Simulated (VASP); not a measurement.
OSZICAR of a VASP run on P:

**OSZICAR**
```
       N       E                     dE             d eps       ncg     rms           ort
SDA:   1    -0.695010240217E+01   -0.69501E+01    0.00000E+00     8   0.344E-01   0.000E+00
CGA:   2    -0.696117558709E+01   -0.11073E-01   -0.10825E-01     8   0.580E-02   0.273E-02
SDA:   3    -0.696275557641E+01   -0.15800E-02   -0.15272E-02     8   0.146E-02   0.184E-02
SDA:   4    -0.696307596800E+01   -0.32039E-03   -0.31831E-03     8   0.637E-03   0.813E-03
SDA:   5    -0.696315799523E+01   -0.82027E-04   -0.10588E-03     8   0.403E-03   0.493E-03
SDA:   6    -0.696318621728E+01   -0.28222E-04   -0.53631E-04     8   0.291E-03   0.339E-03
SDA:   7    -0.696319515750E+01   -0.89402E-05   -0.31841E-04     8   0.225E-03   0.254E-03
SDA:   8    -0.696319558008E+01   -0.42258E-06   -0.20721E-04     8   0.181E-03   0.201E-03
 trl   9    -0.696319318566E+01    0.23944E-05   -0.12483E-03     8   0.181E-03   0.164E-03
SDA:  10    -0.696319080134E+01    0.47787E-05   -0.12483E-03     8   0.137E-03   0.156E-03
 trl  11    -0.696318609708E+01    0.47043E-05   -0.94438E-04     8   0.137E-03   0.127E-03
SDA:  12    -0.696318329035E+01    0.75110E-05   -0.94438E-04     8   0.109E-03   0.121E-03
 trl  13    -0.696317854136E+01    0.47490E-05   -0.75966E-04     8   0.109E-03   0.102E-03
SDA:  14    -0.696317589287E+01    0.73975E-05   -0.75966E-04     8   0.901E-04   0.985E-04
 trl  15    -0.696317131870E+01    0.45742E-05   -0.63207E-04     8   0.901E-04   0.851E-04
SDA:  16    -0.696316877322E+01    0.71196E-05   -0.63207E-04     8   0.766E-04   0.826E-04
 trl  17    -0.696316877024E+01    0.29810E-08   -0.51351E-04     8   0.766E-04   0.766E-04
SDA:  18    -0.696316876874E+01    0.44839E-08   -0.51351E-04     8   0.771E-04   0.766E-04
   1 F= -.69631688E+01 E0= -.69631688E+01  d E =-.166902E-21  mag=     3.0000
```

Problem. Which electronic solver shows in the log?

Solution. It is the all-band conjugate-gradient solver (ALGO = All or Conjugate). CGA marks a conjugate step, SDA a steepest-descent step, which recurs throughout this run, and trl a trial step. The INCAR had ALGO = All.

Problem. How was spin treated?

Solution. Collinear spin (ISPIN = 2): the summary line carries one mag value, 3.00 μB in the cell.

Problem. Can the final energy be trusted as converged?

Solution. Not tightly. The energy change fell below EDIFF, which ended the run, but the energy had been rising since step 9, and rms and d eps no longer fell in the last steps. The solver stalled close to the solution rather than settling into a minimum. The settings were EDIFF = 1E-6, NELM = 200 (SCAN meta-GGA, plane waves, VASP's PBE PAW potentials (set 64)).

The cell is a free atom in a box. The total moment is imposed (NUPDOWN = 3). It matches three unpaired 3p electrons, the quartet ground state of P by Hund's rule.
